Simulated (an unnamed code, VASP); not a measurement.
**Cross-check of In2SbAs (ordered alloy, x = 0.5, built in the cubic cell of 8 atoms (invented)) between VASP and the unnamed code**

One calculation is typed for both programs; each brings its own data sets. How far apart do they land? The cell is generated by rule, not measured, and may not be a known phase. The cell is taken from a series of runs on this material, whose earlier steps may have relaxed, scaled, displaced or heated it; both programs get it as it stands.

Method: plane waves, with VASP 6.6.1 beside it; r2SCAN, in the unnamed code.

## Step 1: The starting structure

It takes space group P-4m2 (No. 115, tetragonal). Conventional cell: a = 4.508 Å, b = 4.508 Å, c = 6.273 Å, α = 90.00°, β = 90.00°, γ = 90.00°. Nearest to Sb lie 4 In at 2.81 Å. As has 4 In at 2.69 Å nearest. Nearest to In lie 2 As at 2.69 Å and 2 Sb at 2.81 Å. Farther neighbours are not listed.

## Step 2: unnamed code: relaxation of cell and atoms, r2SCAN

The unnamed code runs on its PAW soft_1 files.

The relaxed volume is the usual yardstick between codes: in a stiff, nearly cubic crystal its relative difference is about their pressure difference at one cell divided by the bulk modulus.

input.yaml

```yaml
crystal:
  lattice:
    - [4.5079684159, 0.0, 0.0]
    - [0.0, 4.5079684159, 0.0]
    - [0.0, 0.0, 6.2727498149]
  atoms:
    - { symbol: Sb, position: [0.0, 0.0, 0.0] }
    - { symbol: As, position: [0.5, 0.5, 0.5] }
    - { symbol: In, position: [0.0, 0.5, 0.7327044224] }
    - { symbol: In, position: [0.5, 0.0, 0.2672955776] }
kpoints:
  mp_grid: { grid: [10, 10, 8] }
hamiltonian:
  xc: r2scan
  pseudopotentials: { kind: paw, paw: { folder: soft_1 } }
scf:
  occupations: { method: gaussian, width: 0.1 }
output:
  forces: true
  stress: true
  eigenvalues: true
  write_density: true
  write_potential: true
  elf: true
  volumetric_format: npy
relax:
  adjacent_minimum: "off"
  f_tol: 0.005
  max_steps: 80
  cell: { stress_tol: 0.05 }
```

Run with:

```console
$ dft run input.yaml --threads 4 --pin off --max-ram 9216MiB --backend cpu --events-out ev --progress --plain --runs-dir out
```

Numbers of over 12 decimals in the logs are rounded to 6 here.

The program printed:

```text
Engine: dft, x86_64-unknown-linux-gnu
Pseudopotentials: kind: paw
Pseudopotential: Sb, paw, valence charge 15, recommended cutoff 500 eV (meta_gga), soft_1/Sb.paw
Pseudopotential: As, paw, valence charge 15, recommended cutoff 500 eV (meta_gga), soft_1/As.paw
Pseudopotential: In, paw, valence charge 13, recommended cutoff 500 eV (meta_gga), soft_1/In.paw
Functional definition: r2SCAN
  parameter k0 = 0.174
  parameter k1 = 0.065
  parameter a1 = 4.9479
  exchange = r2scan_x(k0 = k0, k1 = k1, a1 = a1)
  correlation = r2scan_c
Crystal: 4 atoms, lattice volume = 127.473 Å³
Basis set: ecut = 500 eV, 3251 PW (Γ), exchange–correlation on 144×144×192 points (64 copies of the dense FFT grid, shifted against one another)
Bands: 34, of which v1, the nominal top of the filled ones, is band 28 counted from 1 (27 counted from 0)
Symmetry: 8 space group operations
Space group: P-4m2 (ITA 115), of the structure as read, at distance tolerance 5.0e-5 Å
k-points: 105 of 800 (time reversal used)
Non-local potential: Sb, projectors of the file, l = 0: 2, l = 1: 2, l = 2: 2, l = 3: 1
Non-local potential: As, projectors of the file, l = 0: 2, l = 1: 2, l = 2: 3, l = 3: 1
Non-local potential: In, projectors of the file, l = 0: 2, l = 1: 2, l = 2: 2, l = 3: 1
PAW form: soft (Blöchl's): semilocal exchange-correlation on the pseudo side does not see the compensation charge
PAW frozen core: Sb, regenerated for the run's functional (the file was generated under x = pbe(κ = 0.804, μ = 0.219515), c = pbe(β = 0.066725))
PAW frozen core: As, regenerated for the run's functional (the file was generated under x = pbe(κ = 0.804, μ = 0.219515), c = pbe(β = 0.066725))
PAW frozen core: In, regenerated for the run's functional (the file was generated under x = pbe(κ = 0.804, μ = 0.219515), c = pbe(β = 0.066725))
PAW one-centre angular grid: Sb, 590 points (default); XC on 160 Gauss nodes
PAW one-centre angular grid: As, 590 points (default); XC on 160 Gauss nodes
PAW one-centre angular grid: In, 590 points (default); XC on 160 Gauss nodes
Initial density: superposition of atomic densities (chi_scale 0.1, normalization cell, long waves kept (reshape's long-wave potential 0.01 eV rms))
Initial wavefunctions: pseudopotential atomic-orbital guess
Functional: x = r2scan, c = r2scan; τ floored in thin density (d = 2e-4 eV/Å³)
iter 1 solved again at ethr=1.37e-3 eV; its pass at ethr=3.10e-3 eV (dr2=7.69e-1 eV) is discarded
SCF iter   1: F=—  HF=-22588.627977 eV  |F-HF|=—  |Δ(HF+E_count)|=         —  Δρ=2.73e-2  dr2=7.69e-1  dr2_τ=1.97e-2  ethr=1.37e-3  ⟨swp⟩=1.0  Hψ=20355  notcnv=0
preconditioner: auto → Resta (q_TF=auto, 2.379 Å⁻¹)  ε∞=2.9  [insulator: Δε(μ)=0.529 eV  Ē_g=14.295 eV  σ=0.100 eV  W_gap=0.72  n_scr=28 (ndim 8)  ℏωp=19.7 eV  f_vac=0.017  D(μ)=0.06/eV (n_scr^D=0)  ε∞_Penn≈2.9]
SCF iter   2: F=—  HF=-22588.697774 eV  |F-HF|=—  |Δ(HF+E_count)|=   6.98e-2  Δρ=1.61e-2  dr2=2.76e-1  dr2_τ=2.33e-3  ethr=1.37e-3  ⟨swp⟩=2.1  Hψ=4207  notcnv=0
SCF iter   3: F=—  HF=-22588.717486 eV  |F-HF|=—  |Δ(HF+E_count)|=   1.97e-2  Δρ=1.54e-3  dr2=4.27e-3  dr2_τ=1.13e-4  ethr=4.93e-4  ⟨swp⟩=2.7  Hψ=5873  notcnv=0  defer=47
SCF iter   4: F=—  HF=-22588.719181 eV  |F-HF|=—  |Δ(HF+E_count)|=   1.70e-3  Δρ=5.84e-4  dr2=6.18e-4  dr2_τ=9.54e-6  ethr=7.62e-6  ⟨swp⟩=2.0  Hψ=6544  notcnv=0  defer=47
SCF iter   5: F=—  HF=-22588.719070 eV  |F-HF|=—  |Δ(HF+E_count)|=   1.11e-4  Δρ=1.72e-4  dr2=8.14e-5  dr2_τ=2.89e-6  ethr=1.10e-6  ⟨swp⟩=2.0  Hψ=6445  notcnv=0  defer=47
SCF iter   6: F=—  HF=-22588.719041 eV  |F-HF|=—  |Δ(HF+E_count)|=   2.91e-5  Δρ=6.99e-5  dr2=6.77e-6  dr2_τ=1.26e-7  ethr=1.45e-7  ⟨swp⟩=2.0  Hψ=6427  notcnv=0  defer=47
SCF iter   7: F=—  HF=-22588.719045 eV  |F-HF|=—  |Δ(HF+E_count)|=   4.39e-6  Δρ=2.30e-5  dr2=5.28e-7  dr2_τ=1.21e-8  ethr=1.21e-8  ⟨swp⟩=2.0  Hψ=6445  notcnv=0  defer=47
SCF iter   8: F=-22588.719045 eV  HF=-22588.719045 eV  |F-HF|=8.23e-9  |Δ(HF+E_count)|=   1.28e-7  Δρ=3.56e-6  dr2=2.06e-8  dr2_τ=6.24e-10  ethr=1.79e-10  ⟨swp⟩=12.3  Hψ=29036  notcnv=0
SCF 1 converged in 8 iterations: F = -22588.719045 eV  dr2 = 2.06e-8
  Residual-converged pass: ⟨swp⟩=1.0  Hψ=3993  notcnv=0  max |occ|·‖R‖ = 7.1e-9 eV (tolerance 1.0e-8 eV)  dr2=2.06e-8  dr2_τ=6.24e-10  dr2_onsite=1.06e-8  max |Δocc| = 1.3e-11
  greatest PAW one-centre occupation: 0.999 electrons in one spin orbital (limit 2), on the As atom at site 1 (counted from 0), in its partial waves of l = 2
relax step   1: F+E_penalty+E_count = -22588.71904536 eV  Δ(F+E_penalty+E_count) = +0.000e0 eV  max|allowed force component| = 2.464e-2 eV/Å  Δτ_max = 0.0000 Å  P = -0.134 GPa  Ω = 127.473 Å³  (8 SCF iters, dr2 threshold 1.00e-7 eV, accepted)
[...]
relax step   3: F+E_penalty+E_count = -22588.72161407 eV  Δ(F+E_penalty+E_count) = -3.072e-4 eV  max|allowed force component| = 3.980e-2 eV/Å  Δτ_max = 0.0096 Å  P = +0.083 GPa  Ω = 126.922 Å³  energy of the carried Pulay correction = +3.357e-5 eV  (6 SCF iters, dr2 threshold 2.64e-7 eV, accepted)
[...]
relax step   4: F+E_penalty+E_count = -22588.72182287 eV  Δ(F+E_penalty+E_count) = -2.088e-4 eV  max|allowed force component| = 1.724e-3 eV/Å  Δτ_max = 0.0036 Å  P = +0.034 GPa  Ω = 127.061 Å³  energy of the carried Pulay correction = +2.512e-5 eV  (5 SCF iters, dr2 threshold 9.90e-8 eV, accepted)
[...]
relax step   5: F+E_penalty+E_count = -22588.72180347 eV  Δ(F+E_penalty+E_count) = +1.939e-5 eV  max|allowed force component| = 1.835e-3 eV/Å  Δτ_max = 0.0000 Å  P = +0.034 GPa  Ω = 127.061 Å³  stress off target by 3.90e-2 GPa  SCF on the basis re-selected at this cell (its energy is not comparable with the rows above)  (6 SCF iters)
basis re-selected at this cell: Δ(F+E_penalty+E_count) = +1.939e-5 eV, ΔP = -0.000 GPa vs the last step (what re-selecting the basis moved, of the pressure what is left beyond the Pulay correction that the steps carried, after the strain that the cell walked since its last selection, with what the two solves' SCF thresholds leave and, on support functions, any second-order correction that the steps lacked; it is no m [...]
SCF converged after 6 iterations
Free energy (F): -22588.721803 eV
Harris-Foulkes:  -22588.721803 eV  (|F-HF|=5.09e-11)
Internal energy: -22588.721524 eV  (E = F + TS)
E sigma→0 (E₀):  -22588.721664 eV
Entropy (-TS):   -0.000280 eV (-0.070 meV/atom)
Fermi energy:    7.094480 eV
--- Per-component energies (eV) ---
  E_band       = -630.672660
  E_kinetic    = 696.120791
  E_local      = -6716.664008  (includes V_loc(G=0)·N_el)
  E_nonlocal   = 652.943321
  E_hartree    = 3073.936680
  E_xc         = -418.417567
  E_vxc        = -360.823063  (∫ρ·V_xc dr)
  E_paw        = -15065.710099  (= ΣΔE_a)
  E_vpaw       = -1072.960808  (= ΣTr[D̂ρ^β])
  E_aug_tail   = -0.000100  (compensation charges beyond the density's cutoff)
  E_vtau       = 22.838052  (kinetic-family band-sum trace: ∫τ·v_τ [+ j·A + Jᵃ·Aᵃ] dr)
  E_ewald      = -4811.910304
  E_core_change = 0.979762  (= ΣΔE_core)
  E_smearing   = -0.000280  (= −TS)
  E_closure    = 0.000000  (closes the sum)
  Σ components = -22588.721803   (vs F -22588.721803, Δ=0.00e0)
--- Forces (eV/Å), atoms counted from 1 ---
  atom   1  Sb    -0.00000000     0.00000000    -0.00000000
  atom   2  As    -0.00000000     0.00000000    -0.00000000
  atom   3  In     0.00000000    -0.00000000     0.00183453
  atom   4  In     0.00000000    -0.00000000    -0.00183453
  max |Σ_I F_I| component: 1.25e-16 eV/Å
--- Stress (GPa, compression-positive) ---
        0.031554       0.000000       0.000000
        0.000000       0.031554       0.000000
        0.000000       0.000000       0.039029
  P = ⅓ Tr σ = 0.0340 GPa (0.340 kbar)
--- Band table (eV; the first three rows and the last of 105) ---
  k-point 0: bands = [... 24 lower, 4.6579, 6.8646, 6.9632, 7.0429, 7.0429, 8.8738, 8.9111, 10.7066, ... 2 higher]
  k-point 1: bands = [... 24 lower, 4.7096, 6.0008, 6.8953, 6.8953, 7.7709, 8.8558, 9.0853, 10.5407, ... 2 higher]
  k-point 2: bands = [... 24 lower, 4.8582, 5.0928, 6.5459, 6.5459, 8.3954, 9.0883, 9.3423, 10.2149, ... 2 higher]
  k-point 104: bands = [... 24 lower, 4.1227, 4.1227, 4.2365, 4.2506, 10.9559, 10.9559, 11.2123, 11.5465, ... 2 higher]
--- Relaxed structure (4 steps of the walk, 4 accepted, 1 SCFs on fresh bases) ---
  F+E_penalty+E_count = -22588.72180347 eV   max|allowed force component| = 1.835e-3 eV/Å   (the final SCF, on the basis selected at the relaxed cell)
  cell:  # Å, volume = 127.0607 Å³
    - [4.477648, 0.0, 0]
    - [0.0, 4.477648, 0.0]
    - [0, 0.0, 6.337403]
  atoms:
    - { symbol: Sb, position: [0, 0.0, 0] }
    - { symbol: As, position: [0.5, 0.5, 0.5] }
    - { symbol: In, position: [0, 0.5, 0.733175] }
    - { symbol: In, position: [0.5, 0.0, 0.266825] }
```

Wall time 3.7 min (4 threads of AMD EPYC (Zen 3), shared host); peak memory 1.1 GiB.

In the SCF lines HF is the Harris–Foulkes energy and dr2 the Hartree energy of the density residual, in eV; the loop may stop once dr2 is under the threshold and the program's other checks hold. Hψ counts applications of the Hamiltonian.

(Continued in part 2 of 2.)

[Lines on the potential files, build, host, timing and source positions are cut from VASP's logs without a mark.]

[Logs are printed without paths, hosts, clocks, repeated set-up lines and the standing remarks that a program may print on its own settings, such as how far it seeks lower states.]

[Hosts, paths, dates, database ids (printed as entryN), source tags and the programs' standing remarks are cut or masked in the printed files.]

[VASP runs that did not converge can be left out without a line of their own.]
